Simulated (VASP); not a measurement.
VASP runs on Y$_{2}$Te$_{3}$ (space group P-3m1) share one base input (PBE GGA, plane waves, VASP's PBE PAW potentials (set 64)) and change the settings named in each case.

**INCAR**
```
# general
SYSTEM  = Y2Te3
PREC    = Accurate
ENCUT   = 300
LREAL   = F
LASPH   = T

# electronic loop
EDIFF   = 1E-6
NELM    = 100
ALGO    = Normal
LMAXMIX = 4

# smearing
ISMEAR  = 0
SIGMA   = 0.05

# functional
GGA     = PE

# ions
ISIF    = 2

# output
LWAVE   = F
LCHARG  = F
```

KPOINTS:
```
K-points
0
Gamma
4 4 2
```

File POSCAR:
```
Y2Te3
4.8841370
  1.0000000000   0.0000000000   0.0000000000
 -0.4999998976   0.8660254616   0.0000000000
  0.0000000000   0.0000000000   1.5581512148
Y Te
2 3
direct
  0.3333330000   0.6666670000   0.2467000000
  0.6666670000   0.3333330000   0.7533000000
  0.0000000000   0.0000000000   0.0000000000
  0.3333330000   0.6666670000   0.6470000000
  0.6666670000   0.3333330000   0.3530000000
```

POTCAR, in this order: Y_sv Te (PBE.64 set). Program: vasp_std.

```
change                                                                                                                                                  E(σ→0) (eV/atom)  pressure (GPa)  largest force (eV/Å)
------------------------------------------------------------------------------------------------------------------------------------------------------  ----------------  --------------  --------------------
base run                                                                                                                                                         -5.6514            4.56                 0.792
GGA removed, POTCAR Y_sv Te (LDA.64 set)                                                                                                                         -6.2874            0.59                 0.621
GGA_COMPAT = .FALSE., LNONCOLLINEAR = .TRUE., LSORBIT = .TRUE., MAGMOM = 0.0 0.0 0.0 0.0 0.0 0.0 0.0 0.0 0.0 0.0 0.0 0.0 0.0 0.0 0.0, program vasp_ncl           -5.7262             ___                   ___
KPOINTS 2×2×1 Γ-centred mesh                                                                                                                                     -5.4989            6.27                 0.027
```

Some entries are withheld; supply them.

- GGA_COMPAT = .FALSE., LNONCOLLINEAR = .TRUE., LSORBIT = .TRUE., MAGMOM = 0.0 0.0 0.0 0.0 0.0 0.0 0.0 0.0 0.0 0.0 0.0 0.0 0.0 0.0 0.0, program vasp_ncl, pressure (GPa): 4.57
- GGA_COMPAT = .FALSE., LNONCOLLINEAR = .TRUE., LSORBIT = .TRUE., MAGMOM = 0.0 0.0 0.0 0.0 0.0 0.0 0.0 0.0 0.0 0.0 0.0 0.0 0.0 0.0 0.0, program vasp_ncl, largest force (eV/Å): 0.794

Energies of different potentials or functionals have different zeros.  Unless said otherwise, spin-orbit coupling is left out, though it shifts the bands of the heavy elements here. At 300 eV the pressure can carry a Pulay error.

Left out are runs that ran out of time, are held back, or changed the cell or the kind of run, fixed moments of cells without a moment, rows past the twelfth, gaps on odd meshes, pressures of charged cells and columns that move by less than the noise.

The structure was generated: Y2Te3 was put into an ordered model structure, which need not be its known phase. The cell was not relaxed at this level, forces remain on its atoms.
